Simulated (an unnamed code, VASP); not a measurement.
**KRhBr3 in two plane-wave programs**

Wanted: the spread between two codes on one cell, functional and k mesh. The cell is generated by rule, not measured, and may not be a known phase. The cell is taken from a series of runs on this material, whose earlier steps may have relaxed, scaled, displaced or heated it; both programs get it as it stands.

Calculated with the unnamed code; plane waves, with VASP 6.6.1 beside it; LDA.

The structure was built from a prototype and need not be the compound's stable phase.

## Step 1: The starting structure

Symmetry: Pm-3m, No. 221, cubic system. Conventional cell: a = 5.663 Å, b = 5.663 Å, c = 5.663 Å, α = 90.00°, β = 90.00°, γ = 90.00°. K has 12 Br at 4.00 Å nearest. Rh has 6 Br at 2.83 Å nearest. Br has 2 Rh at 2.83 Å and 4 K at 4.00 Å nearest. Farther neighbours and most contacts between anions are not listed.

## Step 2: unnamed code: relaxation of cell and atoms, LDA

The unnamed code runs on its default PAW (the set named soft_2) files.

The relaxed volume is the usual yardstick between codes: in a stiff, nearly cubic crystal its relative difference is about their pressure difference at one cell divided by the bulk modulus.

Contents of input.yaml:

```yaml
crystal:
  lattice:
    - [5.6628, 0.0, 0.0]
    - [0.0, 5.6628, 0.0]
    - [0.0, 0.0, 5.6628]
  atoms:
    - { symbol: K, position: [0.0, 0.0, 0.0] }
    - { symbol: Rh, position: [0.5, 0.5, 0.5] }
    - { symbol: Br, position: [0.5, 0.5, 0.0] }
    - { symbol: Br, position: [0.5, 0.0, 0.5] }
    - { symbol: Br, position: [0.0, 0.5, 0.5] }
kpoints:
  mp_grid: { grid: [4, 4, 4] }
hamiltonian:
  xc: lda
scf:
  occupations: { method: fermi_dirac, width: 0.02 }
relax:
  f_tol: 0.01
  max_steps: 80
  cell: {}
output:
  write_density: true
  write_potential: true
  elf: true
  volumetric_format: npy
```

The run is started by

```bash
dft run input.yaml --threads 4 --pin off --max-ram 9216MiB --backend cpu --events-out ev --progress --plain --runs-dir out
```

Numbers of over 12 decimals in the logs are rounded to 6 here.

The log of the run:

```text
Engine: dft, x86_64-unknown-linux-gnu
Pseudopotentials: kind: paw
Pseudopotential: K, paw, valence charge 9, recommended cutoff 420 eV (normal), K.paw
Pseudopotential: Rh, paw, valence charge 17, recommended cutoff 420 eV (normal), Rh.paw
Pseudopotential: Br, paw, valence charge 7, recommended cutoff 420 eV (normal), Br.paw
Functional definition: SPW92
  exchange = slater_x
  correlation = pw_c
Crystal: 5 atoms, lattice volume = 181.591 Å³
Basis set: ecut = 420 eV, 3575 PW (Γ)
Bands: 29, of which v1, the nominal top of the filled ones, is band 24 counted from 1 (23 counted from 0)
Symmetry: 48 space group operations
Space group: Pm-3m (ITA 221), of the structure as read, at distance tolerance 5.7e-5 Å
k-points: 10 of 64
Non-local potential: K, projectors of the file, l = 0: 3, l = 1: 2, l = 2: 2
Non-local potential: Rh, projectors of the file, l = 0: 3, l = 1: 2, l = 2: 2, l = 3: 1
Non-local potential: Br, projectors of the file, l = 0: 2, l = 1: 2, l = 2: 2
PAW form: soft (Blöchl's): semilocal exchange-correlation on the pseudo side does not see the compensation charge
PAW frozen core: K, regenerated for the run's functional, and the local potential with it (the file was generated under x = pbe(κ = 0.804, μ = 0.219515), c = pbe(β = 0.066725))
PAW frozen core: Rh, regenerated for the run's functional, and the local potential with it (the file was generated under x = pbe(κ = 0.804, μ = 0.219515), c = pbe(β = 0.066725))
PAW frozen core: Br, regenerated for the run's functional, and the local potential with it (the file was generated under x = pbe(κ = 0.804, μ = 0.219515), c = pbe(β = 0.066725))
PAW one-centre angular grid: K, 110 points (default); XC on 64 Gauss nodes
PAW one-centre angular grid: Rh, 590 points (default); XC on 64 Gauss nodes
PAW one-centre angular grid: Br, 110 points (default); XC on 64 Gauss nodes
Initial density: superposition of atomic densities (neutral atoms: chi_scale 0, normalization atom), corrected by the library's trained network
Initial wavefunctions: pseudopotential atomic-orbital guess
Functional: x = slater, c = lda
SCF iter   1: F=—  HF=-15858.312995 eV  |F-HF|=—  |Δ(HF+E_count)|=         —  Δρ=5.33e-3  dr2=3.79e-2  ethr=1.77e-3  ⟨swp⟩=9.0  Hψ=1416  notcnv=0
preconditioner: auto → LDOS  [metal: Δε(μ)=0.044 eV  Ē_g=9.577 eV  σ=0.020 eV  W_gap=0.43  n_scr=26 (ndim 8)  ℏωp=16.8 eV  f_vac=0.122  D(μ)=9.94/eV (n_scr^D=92)  β→1.0]
SCF iter   2: F=—  HF=-15858.307371 eV  |F-HF|=—  |Δ(HF+E_count)|=   5.62e-3  Δρ=1.64e-3  dr2=6.91e-3  ethr=8.07e-5  ⟨swp⟩=2.6  Hψ=621  notcnv=0  defer=8
SCF iter   3: F=—  HF=-15858.306921 eV  |F-HF|=—  |Δ(HF+E_count)|=   4.50e-4  Δρ=1.44e-3  dr2=5.83e-3  ethr=1.47e-5  ⟨swp⟩=2.3  Hψ=539  notcnv=0  defer=8
SCF iter   4: F=—  HF=-15858.306384 eV  |F-HF|=—  |Δ(HF+E_count)|=   5.37e-4  Δρ=8.77e-4  dr2=2.75e-3  ethr=1.24e-5  ⟨swp⟩=1.8  Hψ=294  notcnv=0  defer=8
SCF iter   5: F=—  HF=-15858.306003 eV  |F-HF|=—  |Δ(HF+E_count)|=   3.82e-4  Δρ=3.94e-4  dr2=5.40e-4  ethr=5.84e-6  ⟨swp⟩=1.0  Hψ=282  notcnv=0  defer=8
SCF iter   6: F=—  HF=-15858.305930 eV  |F-HF|=—  |Δ(HF+E_count)|=   7.24e-5  Δρ=6.58e-5  dr2=4.98e-6  ethr=1.15e-6  ⟨swp⟩=2.4  Hψ=424  notcnv=0  defer=8
SCF iter   7: F=—  HF=-15858.305920 eV  |F-HF|=—  |Δ(HF+E_count)|=   1.05e-5  Δρ=1.77e-5  dr2=5.10e-7  ethr=1.06e-8  ⟨swp⟩=2.0  Hψ=520  notcnv=0  defer=8
SCF iter   8: F=-15858.305920 eV  HF=-15858.305920 eV  |F-HF|=1.00e-8  |Δ(HF+E_count)|=   8.80e-8  Δρ=2.80e-6  dr2=1.93e-8  ethr=2.13e-10  ⟨swp⟩=8.9  Hψ=1917  notcnv=0
SCF 1 converged in 8 iterations: F = -15858.305920 eV  dr2 = 1.93e-8
  greatest PAW one-centre occupation: 1.000 electrons in one spin orbital (limit 2), on the Rh atom at site 1 (counted from 0), in its partial waves of l = 0
relax step   1: F+E_penalty+E_count = -15858.30591982 eV  Δ(F+E_penalty+E_count) = +0.000e0 eV  max|allowed force component| = 3.868e-28 eV/Å  Δτ_max = 0.0000 Å  P = -8.108 GPa  Ω = 181.591 Å³  (8 SCF iters, dr2 threshold 1.00e-7 eV, accepted)
[...]
relax step   4: F+E_penalty+E_count = -15860.38079776 eV  Δ(F+E_penalty+E_count) = -4.751e-2 eV  max|allowed force component| = 2.089e-29 eV/Å  Δτ_max = 0.0000 Å  P = +2.866 GPa  Ω = 119.320 Å³  energy of the carried Pulay correction = +9.130e-3 eV  (6 SCF iters, dr2 threshold 5.00e-7 eV, accepted)
[...]
relax step   5: F+E_penalty+E_count = -15860.42612554 eV  Δ(F+E_penalty+E_count) = -4.533e-2 eV  max|allowed force component| = 2.829e-29 eV/Å  Δτ_max = 0.0000 Å  P = -0.343 GPa  Ω = 125.616 Å³  energy of the carried Pulay correction = +8.038e-3 eV  (6 SCF iters, dr2 threshold 5.00e-7 eV, accepted)
[...]
relax step   6: F+E_penalty+E_count = -15860.42707922 eV  Δ(F+E_penalty+E_count) = -9.537e-4 eV  max|allowed force component| = 9.782e-30 eV/Å  Δτ_max = 0.0000 Å  P = -0.014 GPa  Ω = 124.877 Å³  energy of the carried Pulay correction = +8.164e-3 eV  (4 SCF iters, dr2 threshold 2.94e-7 eV, accepted)
[...]
relax step   7: F+E_penalty+E_count = -15860.42035774 eV  Δ(F+E_penalty+E_count) = +6.721e-3 eV  max|allowed force component| = 1.678e-29 eV/Å  Δτ_max = 0.0000 Å  P = -0.030 GPa  Ω = 124.877 Å³  stress off target by 3.01e-2 GPa  SCF on the basis re-selected at this cell (its energy is not comparable with the rows above)  (7 SCF iters)
basis re-selected at this cell: Δ(F+E_penalty+E_count) = +6.721e-3 eV, ΔP = -0.016 GPa vs the last step (what re-selecting the basis moved, of the pressure what is left beyond the Pulay correction that the steps carried, after the strain that the cell walked since its last selection, with what the two solves' SCF thresholds leave and, on support functions, any second-order correction that the steps lacked; it is no measure of the basis error at this ecutwfc). The dense FFT grid was sized anew with the basis: this SCF ran on 36×36×36 points, the steps before it on 40×40×40, so part of this shift can come from that change (see relax.cell in the input reference). [rest of the remark cut]
SCF converged after 7 iterations
Free energy (F): -15860.420358 eV
Harris-Foulkes:  -15860.420358 eV  (|F-HF|=5.46e-12)
Internal energy: -15860.411102 eV  (E = F + TS)
E sigma→0 (E₀):  -15860.415730 eV
Entropy (-TS):   -0.009255 eV (-1.851 meV/atom)
Fermi energy:    6.160066 eV
--- Per-component energies (eV) ---
  E_band       = -425.398965
  E_kinetic    = 1234.304102
  E_local      = -4314.229511  (includes V_loc(G=0)·N_el)
  E_nonlocal   = 595.908089
  E_hartree    = 1580.348611
  E_xc         = -1137.969110
  E_vxc        = -757.270341  (∫ρ·V_xc dr)
  E_paw        = -10691.321982  (= ΣΔE_a)
  E_vpaw       = -344.809347  (= ΣTr[D̂ρ^β])
  E_aug_tail   = 0.000864  (compensation charges beyond the density's cutoff)
  E_ewald      = -3128.951681
  E_core_change = 1.499516  (= ΣΔE_core)
  E_smearing   = -0.009255  (= −TS)
  E_closure    = 0.000000  (closes the sum)
  Σ components = -15860.420358   (vs F -15860.420358, Δ=0.00e0)
--- Forces (eV/Å), atoms counted from 1 ---
  atom   1  K      0.00000000     0.00000000    -0.00000000
  atom   2  Rh     0.00000000    -0.00000000     0.00000000
  atom   3  Br    -0.00000000     0.00000000     0.00000000
  atom   4  Br    -0.00000000     0.00000000    -0.00000000
  atom   5  Br    -0.00000000    -0.00000000     0.00000000
  max |Σ_I F_I| component: 2.13e-29 eV/Å
--- Stress (GPa, compression-positive) ---
       -0.030050       0.000000       0.000000
        0.000000      -0.030050      -0.000000
        0.000000      -0.000000      -0.030050
  P = ⅓ Tr σ = -0.0301 GPa (-0.301 kbar)
--- Band table (eV; the first three rows and the last of 10) ---
  k-point 0: bands = [... 20 lower, 4.7339, 4.7339, 4.7339, 5.1744, 5.1744, 9.4604, 9.8148, 11.0227, ... 1 higher]
  k-point 1: bands = [... 20 lower, 4.5604, 5.1779, 5.6235, 5.6235, 6.3520, 10.2847, 11.1160, 11.6063, ... 1 higher]
  k-point 2: bands = [... 20 lower, 4.5701, 5.1805, 6.1197, 6.1197, 6.7416, 11.6240, 11.9308, 12.8774, ... 1 higher]
  k-point 9: bands = [... 20 lower, 6.1790, 6.1790, 6.1790, 9.7277, 9.7277, 10.4139, 11.6242, 11.6242, ... 1 higher]
--- Relaxed structure (6 steps of the walk, 6 accepted, 1 SCFs on fresh bases) ---
  F+E_penalty+E_count = -15860.42035774 eV   max|allowed force component| = 1.678e-29 eV/Å   (the final SCF, on the basis selected at the relaxed cell)
  cell:  # Å, volume = 124.8773 Å³
    - [4.998363, 0, 0]
    - [0, 4.998363, 0]
    - [0, 0.0, 4.998363]
  atoms:
    - { symbol: K, position: [0, 0, 0] }
    - { symbol: Rh, position: [0.5, 0.5, 0.5] }
    - { symbol: Br, position: [0.5, 0.5, 0] }
    - { symbol: Br, position: [0.5, 0, 0.5] }
    - { symbol: Br, position: [0, 0.5, 0.5] }
```

Elapsed: 4.3 s, on 4 threads of Intel Xeon Platinum 8559C (Emerald Rapids), shared host; peak memory 0.55 GiB.

Reading the cycles: dr2 is the Hartree energy of the density residual (eV), the measure of convergence; HF is the Harris–Foulkes estimate of the energy, which meets the free energy F at convergence.

(Part 1 of 2 ends here.)

[Lines on the potential files, build, host, timing and source positions are cut from VASP's logs without a mark.]

[Logs are printed without paths, hosts, clocks, repeated set-up lines and the standing remarks that a program may print on its own settings, such as how far it seeks lower states.]

[Hosts, paths, dates, database ids (printed as entryN), source tags and the programs' standing remarks are cut or masked in the printed files.]

[VASP runs that did not converge can be left out without a line of their own.]
